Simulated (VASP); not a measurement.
# Si2Sn with optPBE-vdW: from relaxation to properties, part 2 of 3

Aim: relax Si2Sn, then compute properties on the relaxed cell. The cell is invented: it takes the structure of a Materials Project entry for CaSi2 (space group 166 there), with some of its atoms replaced by other elements, volume scaled by an estimate. It may not be a known or stable phase. The atoms of the start are displaced at random from the sites of a R-3m cell.

VASP 6.6.1; optPBE-vdW; plane waves and PAW (Sn_d, Si); invented cell.

Still holding for the runs below: The k-mesh is coarse for a metal.

So far. Step 2 (Rough relaxation of the start cell): It ends with a largest force of 0.031 eV/Å and a pressure of 0.04 GPa.

## 3. Relaxing cell and atoms (optPBE-vdW)

Properties are meant for the cell that this level of theory prefers, so cell and atoms are relaxed first (ISIF = 3) until forces and stress are small; EDIFFG sets the threshold.

INCAR reads:

```
SYSTEM = Si2Sn
PREC = Accurate
ENCUT = 400
EDIFF = 1E-06
NELM = 100
ISMEAR = -1
SIGMA = 0.05
LREAL = .FALSE.
ALGO = Normal
GGA = OR
AGGAC = 0
LUSE_VDW = .TRUE.
LASPH = .TRUE.
NBANDS = 17
LORBIT = 11
LWAVE = .FALSE.
LCHARG = .FALSE.
IBRION = 2
NSW = 60
ISIF = 3
EDIFFG = -0.01
```

POSCAR reads:

```
Si2Sn
1.0
    3.2787086000     -1.8955820800      0.0000000000
    3.2787086000      1.8955820800      0.0000000000
   -2.1984174300      0.0000000000      5.4445594800
Sn Si
1 2
Direct
    0.0033770670      0.0033770670      0.0001669440
    0.8021928490      0.8021928490      0.4070103140
    0.1982016920      0.1982016920      0.5939207410
```

KPOINTS reads:

```
Automatic mesh
0
Gamma
6 6 4
0 0 0
```

The projector-augmented-wave data sets are Sn_d and Si (PBE family, release 64).

The cell reached was symmetrised within 0.01 Å before this step, which raises the operations from 1 to 2, which the run then keeps.

Launch:

```sh
> mpirun -np 1 vasp_std
```

The log of the run:

```text
[banner, memory and clock lines left out]
running    1 mpi-ranks, on    1 nodes
 distrk:  each k-point on    1 cores,    1 groups
 distr:  one band on    1 cores,    1 groups

 POSCAR found type information on POSCAR SnSi
 POSCAR found :  2 types and       3 ions
 [... a notice as in an earlier step ...]

 [... a notice as in an earlier step ...]

 LDA part: xc-table for (Slater+PW92), standard interpolation
 POSCAR, INCAR and KPOINTS ok, starting setup
 FFT: planning ... GRIDC
 FFT: planning ... GRID_SOFT
 FFT: planning ... GRID
 WAVECAR not read
 entering main loop
       N       E                     dE             d eps       ncg     rms          rms(c)
DAV:   1     0.116878287803E+03    0.11688E+03   -0.90083E+03  1647   0.123E+03
DAV:   2     0.134247436926E+01   -0.11554E+03   -0.11285E+03  1736   0.301E+02
DAV:   3    -0.771034326277E+01   -0.90528E+01   -0.89343E+01  2156   0.816E+01
DAV:   4    -0.792285408630E+01   -0.21251E+00   -0.21235E+00  1787   0.131E+01
DAV:   5    -0.793089529371E+01   -0.80412E-02   -0.80408E-02  2405   0.241E+00    0.396E+00
DAV:   6    -0.764589943368E+01    0.28500E+00   -0.75969E-01  1922   0.480E+00    0.223E+00
DAV:   7    -0.763207688158E+01    0.13823E-01   -0.26412E-01  2036   0.214E+00    0.857E-01
DAV:   8    -0.763552762673E+01   -0.34507E-02   -0.59981E-02  1950   0.158E+00    0.225E-01
DAV:   9    -0.763483942041E+01    0.68821E-03   -0.12779E-02  2150   0.740E-01    0.813E-02
DAV:  10    -0.763470038092E+01    0.13904E-03   -0.21246E-03  1979   0.264E-01    0.293E-02
DAV:  11    -0.763473710965E+01   -0.36729E-04   -0.23533E-04  1896   0.941E-02    0.269E-02
DAV:  12    -0.763472773756E+01    0.93721E-05   -0.21096E-05  1915   0.212E-02    0.164E-02
DAV:  13    -0.763472602772E+01    0.17098E-05   -0.10569E-05  2084   0.195E-02    0.634E-03
DAV:  14    -0.763472607041E+01   -0.42688E-07   -0.12869E-06  1290   0.694E-03
   1 F= -.76347261E+01 E0= -.76300659E+01  d E =-.763473E+01
 curvature:   0.00 expect dE= 0.000E+00 dE for cont linesearch  0.000E+00
 trial: gam= 0.00000 g(F)=  0.531E-03 g(S)=  0.255E-01 ort = 0.000E+00 (trialstep = 0.100E+01)
 search vector abs. value=  0.260E-01
 bond charge predicted
       N       E                     dE             d eps       ncg     rms          rms(c)
DAV:   1    -0.770774263699E+01   -0.73017E-01   -0.17453E+00  1975   0.116E+01    0.124E+00
DAV:   2    -0.767031302732E+01    0.37430E-01   -0.72595E-02  2033   0.294E+00    0.735E-01
DAV:   3    -0.765210927707E+01    0.18204E-01   -0.41822E-02  2160   0.244E+00    0.110E-01
DAV:   4    -0.765184955993E+01    0.25972E-03   -0.36558E-03  1950   0.758E-01    0.512E-02
DAV:   5    -0.765180610826E+01    0.43452E-04   -0.14412E-04  2396   0.186E-01    0.167E-02
DAV:   6    -0.765180582773E+01    0.28053E-06   -0.22388E-05  1825   0.384E-02    0.652E-03
DAV:   7    -0.765180608446E+01   -0.25673E-06   -0.15332E-06  1162   0.121E-02
   2 F= -.76518061E+01 E0= -.76476100E+01  d E =-.170800E-01
[... from here on, the cycles between the ionic steps are left out ...]
   3 F= -.76532546E+01 E0= -.76492889E+01  d E =-.185286E-01
   4 F= -.76613266E+01 E0= -.76581146E+01  d E =-.807198E-02
   5 F= -.76642877E+01 E0= -.76609654E+01  d E =-.110331E-01
   6 F= -.76644552E+01 E0= -.76610010E+01  d E =-.112005E-01
   7 F= -.76658576E+01 E0= -.76628660E+01  d E =-.140247E-02
   8 F= -.76659169E+01 E0= -.76628528E+01  d E =-.146177E-02
   9 F= -.76661458E+01 E0= -.76632812E+01  d E =-.228877E-03
  10 F= -.76661539E+01 E0= -.76633360E+01  d E =-.237018E-03
 curvature:  -0.87 expect dE=-0.896E-04 dE for cont linesearch -0.663E-08
 trial: gam= 0.32104 g(F)=  0.136E-04 g(S)=  0.898E-04 ort = 0.162E-05 (trialstep = 0.133E+01)
 search vector abs. value=  0.140E-03
 bond charge predicted
       N       E                     dE             d eps       ncg     rms          rms(c)
DAV:   1    -0.766683498437E+01   -0.68028E-03   -0.18825E-02  2026   0.140E+00    0.131E-01
DAV:   2    -0.766638654867E+01    0.44844E-03   -0.10261E-03  2072   0.412E-01    0.702E-02
DAV:   3    -0.766621743333E+01    0.16912E-03   -0.46037E-04  2105   0.298E-01    0.140E-02
DAV:   4    -0.766621777056E+01   -0.33723E-06   -0.53318E-05  1944   0.709E-02    0.641E-03
DAV:   5    -0.766621786994E+01   -0.99376E-07   -0.20967E-06  1156   0.158E-02
  11 F= -.76662179E+01 E0= -.76634810E+01  d E =-.639258E-04
 trial-energy change:   -0.000064  1 .order   -0.000069   -0.000138   -0.000001
 step:   1.3362(harm=  1.3337)  dis= 0.00067  next Energy=    -7.666218 (dE=-0.639E-04)
 reached required accuracy - stopping structural energy minimisation
```

The job ended after 9.1 min (1 MPI rank of AMD EPYC 7R43, shared host; peak memory 0.37 GiB).

Parts of OUTCAR (step 3):

```text
  LATTYP: Found a base centered monoclinic cell.
 ALAT       =     6.5574172000
 B/A-ratio  =     0.5781489944
 C/A-ratio  =     0.8954210567
 COS(beta)  =    -0.3744122419

 Subroutine GETGRP returns: Found  2 space group operations
 (whereof  2 operations were pure point group operations)

The static configuration has the point symmetry C_1h.

 Found     47 irreducible k-points:

   k-points           NKPTS =     47   k-points in BZ     NKDIM =     47   number of bands    NBANDS=     17

   dimension x,y,z NGX =    28 NGY =   28 NGZ =   40
   dimension x,y,z NGXF=    56 NGYF=   56 NGZF=   80

   ENCUT  =  400.0 eV  29.40 Ry    5.42 a.u.   6.18  6.18  9.58*2*pi/ulx,y,z

   NELECT =      22.0000    total number of electrons

 E-fermi :   6.8952

 k-point     1 :       0.0000    0.0000    0.0000
  band No.  band energies     occupation
    ...
      6      -5.0109      2.00000
      7      -0.3742      2.00000
      8       1.0476      2.00000
      9       6.3806      1.99993
     10       6.4607      1.99966
     11       8.7962      0.00000
     12       9.9095      0.00000
     13      10.0744      0.00000
     14      10.3167      0.00000
     15      10.5110      0.00000
    ...

 k-point     2 :       0.1667    0.0000    0.0000
  band No.  band energies     occupation
    ...
      6      -4.6433      2.00000
      7      -0.1418      2.00000
      8       1.5111      2.00000
      9       4.1770      2.00000
     10       5.8102      2.00000
     11       7.7593      0.00000
     12       8.9143      0.00000
     13       9.5201      0.00000
     14      10.9292      0.00000
     15      11.3890      0.00000
    ...

Total vdW correction in eV:      3.4795403

  Total       -0.0116251      0.0053779      0.0073413      0.0000000      0.0000000     -0.0014119
  in kB       -0.2760891      0.1277221      0.1743502      0.0000000      0.0000000     -0.0335311
  external PRESSURE =       0.0086611 kB  Pullay stress =       0.0000000 kB

  energy-cutoff  :      400.00
  volume of cell :       67.46
      direct lattice vectors                 reciprocal lattice vectors
     3.270270357 -1.865031842  0.089852681     0.151343237 -0.268091937  0.056388960
     3.270270357  1.865031842  0.089852681     0.151343237  0.268091937  0.056388960
    -2.039706659  0.000000000  5.474401514    -0.004968067  0.000000000  0.180817318

 POSITION                                       TOTAL-FORCE (eV/Angst)
 -----------------------------------------------------------------------------------
      0.02055      0.00000      0.00504        -0.001791      0.000000      0.003587
      4.44361      0.00000      2.38897         0.000732      0.000000     -0.008977
      0.05911      0.00000      3.26679         0.001059      0.000000      0.005390
 -----------------------------------------------------------------------------------
    total drift:                                0.001095     -0.000000     -0.002104

  FREE ENERGIE OF THE ION-ELECTRON SYSTEM (eV)
  ---------------------------------------------------
  free  energy   TOTEN  =        -7.6662178699 eV

  energy  without entropy=       -7.6607441766  energy(sigma->0) =       -7.66348102

Total vdW correction in eV:      3.4795592

 total charge
# of ion       s       p       d       tot
------------------------------------------
    1        1.325   0.797   9.978  12.100
    2        0.796   0.843   0.000   1.639
    3        0.796   0.843   0.000   1.639
--------------------------------------------------
tot          2.917   2.482   9.978  15.377

[... 1 part as in an earlier step ...]

[... 7 further parts left out ...]
```

The run keeps the 2 symmetry operations of its start, so it cannot find a distortion of lower symmetry.

Step by step:

| step | energy less that of the first step (eV) | largest force (eV/Å) | pressure (GPa) | volume (Å³) |
| --- | --- | --- | --- | --- |
| 1 | 0.0000 | 0.0774 | -0.51 | 67.68 |
| 2 | -0.0171 | 0.1536 | 0.21 | 66.96 |
| 3 | -0.0185 | 0.1945 | 0.51 | 66.69 |
| 4 | -0.0266 | 0.1407 | 0.13 | 67.15 |
| 5 | -0.0296 | 0.0967 | -0.14 | 67.55 |
| 6 | -0.0297 | 0.0890 | -0.19 | 67.65 |
| 7 | -0.0311 | 0.0402 | 0.13 | 67.37 |
| 8 | -0.0312 | 0.0220 | 0.08 | 67.42 |
| 9 | -0.0314 | 0.0145 | -0.04 | 67.53 |
| 10 | -0.0314 | 0.0136 | -0.08 | 67.56 |
| 11 | -0.0315 | 0.0090 | 0.00 | 67.46 |

| cell as run | before | after | change |
| --- | --- | --- | --- |
| a (Å) | 3.787 | 3.766 | -0.6 % |
| b (Å) | 3.787 | 3.766 | -0.6 % |
| c (Å) | 5.872 | 5.842 | -0.5 % |
| α (°) | 108.91 | 106.31 | -2.4 % |
| β (°) | 108.91 | 106.31 | -2.4 % |
| γ (°) | 60.07 | 59.37 | -1.2 % |
| volume (Å³/atom) | 22.56 | 22.49 | -0.3 % |

The atoms that moved most (Å, as changes of fractional coordinates times the final cell):

| atom | dx | dy | dz | length |
| --- | --- | --- | --- | --- |
| Si3 | -0.026 | 0.000 | -0.020 | 0.033 |
| Si2 | 0.027 | 0.000 | 0.017 | 0.032 |

The relaxed structure:

```xyz
3
Lattice="3.2703 -1.8650 0.0899 3.2703 1.8650 0.0899 -2.0397 0.0000 5.4744" Properties=species:S:1:pos:R:3 pbc="T T T"
Sn    0.0205    0.0000    0.0050
Si    4.4436    0.0000    2.3890
Si    0.0591    0.0000    3.2668
```

Numbers from this step:

```
irreducible k-points            : 47
symmetry operations             : 2
free energy (TOTEN)             : -7.666 eV
energy at zero smearing         : -7.663 eV
Fermi energy                    : 6.895 eV
pressure                        : 8.66e-4 GPa
SCF cycles over all ionic steps : 71
```

It ends with a largest force of 0.009 eV/Å and a pressure of 0.00 GPa.

## 4. Density, ELF and potential (optPBE-vdW)

The relaxed cell gets a fresh self-consistent run, on a basis set for its own volume, to fix the density and to check the remaining stress.

Edit INCAR of step 3 so:

```diff
@@ -16,6 +16,5 @@
 LWAVE = .FALSE.
-LCHARG = .FALSE.
-IBRION = 2
-NSW = 60
-ISIF = 3
-EDIFFG = -0.01
+LCHARG = .TRUE.
+ISIF = 2
+LELF = .TRUE.
+LVHAR = .TRUE.
```

POSCAR reads:

```
Si2Sn
1.0
    3.2702703568     -1.8650318422      0.0898526810
    3.2702703568      1.8650318422      0.0898526810
   -2.0397066587      0.0000000000      5.4744015141
Sn Si
1 2
Direct
    0.0033938414      0.0033938414      0.0008084222
    0.8072211719      0.8072211719      0.4098907478
    0.1931565948      0.1931565948      0.5903988289
```

KPOINTS is that of step 3.

Launch:

```sh
> mpirun -np 1 vasp_std
```

The log of the run:

```text
[... set-up lines as in an earlier step ...]
 entering main loop
       N       E                     dE             d eps       ncg     rms          rms(c)
DAV:   1     0.118285479478E+03    0.11829E+03   -0.90701E+03  1624   0.124E+03
DAV:   2     0.130057579978E+01   -0.11698E+03   -0.11410E+03  1735   0.306E+02
DAV:   3    -0.777604323510E+01   -0.90766E+01   -0.89841E+01  2082   0.809E+01
DAV:   4    -0.800268237562E+01   -0.22664E+00   -0.22573E+00  1931   0.133E+01
DAV:   5    -0.801060093615E+01   -0.79186E-02   -0.79178E-02  2325   0.229E+00    0.412E+00
DAV:   6    -0.767914747157E+01    0.33145E+00   -0.91308E-01  1967   0.504E+00    0.231E+00
DAV:   7    -0.766308780783E+01    0.16060E-01   -0.27830E-01  1976   0.217E+00    0.925E-01
DAV:   8    -0.766658266881E+01   -0.34949E-02   -0.52515E-02  1916   0.145E+00    0.230E-01
DAV:   9    -0.766647991415E+01    0.10275E-03   -0.64727E-03  2109   0.527E-01    0.782E-02
DAV:  10    -0.766644318289E+01    0.36731E-04   -0.95335E-04  1868   0.165E-01    0.294E-02
DAV:  11    -0.766647789117E+01   -0.34708E-04   -0.17786E-04  2096   0.898E-02    0.215E-02
DAV:  12    -0.766646891891E+01    0.89723E-05   -0.38407E-05  1785   0.312E-02    0.974E-03
DAV:  13    -0.766646846957E+01    0.44934E-06   -0.57404E-06  2125   0.181E-02
   1 F= -.76664685E+01 E0= -.76637313E+01  d E =-.547440E-02
```

The job ended after 93 s (1 MPI rank; peak memory 0.36 GiB).

OUTCAR, selected parts (step 4):

```text
  LATTYP: Found a base centered monoclinic cell.
 ALAT       =     6.5430090053
 B/A-ratio  =     0.5700838378
 C/A-ratio  =     0.8928680591
 COS(beta)  =    -0.3232740947

The static configuration has the point symmetry C_1h.

 Found     47 irreducible k-points:

   ENCUT  =  400.0 eV  29.40 Ry    5.42 a.u.   6.14  6.14  9.53*2*pi/ulx,y,z

   NELECT =      22.0000    total number of electrons

 E-fermi :   6.8951

 k-point     1 :       0.0000    0.0000    0.0000
  band No.  band energies     occupation
    ...
      6      -5.0109      2.00000
      7      -0.3743      2.00000
      8       1.0476      2.00000
      9       6.3806      1.99993
     10       6.4607      1.99966
     11       8.7961      0.00000
     12       9.9094      0.00000
     13      10.0746      0.00000
     14      10.3169      0.00000
     15      10.5110      0.00000
    ...

 k-point     2 :       0.1667   -0.0000    0.0000
  band No.  band energies     occupation
    ...
      6      -4.6433      2.00000
      7      -0.1418      2.00000
      8       1.5111      2.00000
      9       4.1770      2.00000
     10       5.8102      2.00000
     11       7.7592      0.00000
     12       8.9143      0.00000
     13       9.5201      0.00000
     14      10.9292      0.00000
     15      11.3891      0.00000
    ...

Total vdW correction in eV:      3.4795341

  Total       -0.0159811     -0.0016566      0.0096042      0.0000000      0.0000000      0.0085337
  in kB       -0.3795387     -0.0393419      0.2280924      0.0000000      0.0000000      0.2026685
  external PRESSURE =      -0.0635961 kB  Pullay stress =       0.0000000 kB

 POSITION                                       TOTAL-FORCE (eV/Angst)
 -----------------------------------------------------------------------------------
      0.02055      0.00000      0.00504        -0.002279      0.000000      0.005184
      4.44361      0.00000      2.38897         0.000789      0.000000     -0.009710
      0.05911      0.00000      3.26679         0.001489      0.000000      0.004526
 -----------------------------------------------------------------------------------
    total drift:                                0.000359      0.000000      0.000277

  FREE ENERGIE OF THE ION-ELECTRON SYSTEM (eV)
  ---------------------------------------------------
  free  energy   TOTEN  =        -7.6664684696 eV

  energy  without entropy=       -7.6609940690  energy(sigma->0) =       -7.66373127

Total vdW correction in eV:      3.4795431

[... 5 parts as in an earlier step ...]

[... 7 further parts left out ...]
```

Numbers from this step:

```yaml
scf_cycles: 13
energy_at_zero_smearing: -7.664 eV
pressure: -0.006360 GPa
```

Valence electrons inside each PAW sphere by angular momentum. Sphere charges, by row:

| atom | s (e) | p (e) | d (e) | tot (e) |
| --- | --- | --- | --- | --- |
| Sn1 | 1.325 | 0.797 | 9.978 | 12.1 |
| Si2 | 0.796 | 0.843 | 0 | 1.639 |
| Si3 | 0.796 | 0.843 | 0 | 1.639 |

Electrostatic potential energy in the ac plane at fractional y = 0.003, with atoms of Sn within 0.2 Å of it. With pseudopotentials it is smooth inside the atoms' cores, unlike the true potential.

Ten even steps from '0' (-87 eV) to '9' (2 eV), each cell a mean:
```
00379999998400
12589999998520
56899999999754
89999999999988
99999999999999
99999999999999
99988889999999
99865689999999
98754589999999
98755789988889
98877899876689
99989999754689
99999999765789
99999999877899
99999999999999
99999999999999
88899999999999
65689999999987
11368999999863
00158999999630
00158999998410
```
Columns run along a (3.8 Å; values clipped at the 3rd and 97th percentile), rows up along c (5.8 Å). Atoms in or near the plane, at fractional coordinates: Sn at (0.00, 0.00).

Valence density in the ac plane at fractional y = 0.003, with atoms of Sn within 0.2 Å of it. It is the smooth field of the valence electrons, not physical close to the nuclei.

Ten steps, logarithmic in the rise over the least value, from '_' (0 e/Å³) to '@' (12 e/Å³), each cell a mean:
```
@@%%**==::________..--**%%@@
%%##++::..________..::++##%%
++==::....________..::--++++
::::......________....::::--
............................
........::::........______..
....::::::::::::......____..
::::::::::::::::::..........
::----::::::----::::::::::::
------::::--------::::::::--
----::::::----------::::----
::::::::::::------::::::----
::........::::::::::::::::::
............::::::::::::::::
..________......::::::......
............................
::::::::....________......::
==++==--::..__________..::--
####**==::..________..::==**
@@@@##++--..________::==**%%
@@@@%%++::..______..::++%%@@
```
Columns run along a (3.8 Å), rows up along c (5.8 Å). Atoms in or near the plane, at fractional coordinates: Sn at (0.00, 0.00).

ELF in the ac plane at fractional y = 0.003, with atoms of Sn within 0.2 Å of it. It is the smooth field of the valence electrons, not physical close to the nuclei.

Ten even steps from '0' (0.13) to '9' (0.92), each cell a mean:
```
00233200123300
02332201223310
33332211223333
32333333222233
22456655321111
24677776531001
46777777642112
78865688864235
99854799975467
99855899986689
99756899975689
98656899864699
75335788755788
42113578766777
21011357777764
11111245666542
22222233444322
33332222222233
11233211122332
00133210123320
30133210123310
```
Columns run along a (3.8 Å), rows up along c (5.8 Å). Atoms in or near the plane, at fractional coordinates: Sn at (0.00, 0.00).

In this run the pressure is -0.01 GPa, small enough to go on.

(Part 2 of 3 ends here.)

[Lines on the potential files, build, host, timing and source positions are cut from VASP's logs without a mark.]

[Logs are printed without paths, hosts, clocks, repeated set-up lines and the standing remarks that a program may print on its own settings, such as how far it seeks lower states.]

[Hosts, paths, dates, database ids (printed as entryN), source tags and the programs' standing remarks are cut or masked in the printed files.]

[A measured line is paired with the nearest computed mode of its activity, which favours agreement.]

[In band tables of VASP the shares of atoms and orbitals are scaled to a sum of 1 inside the atoms' spheres.]
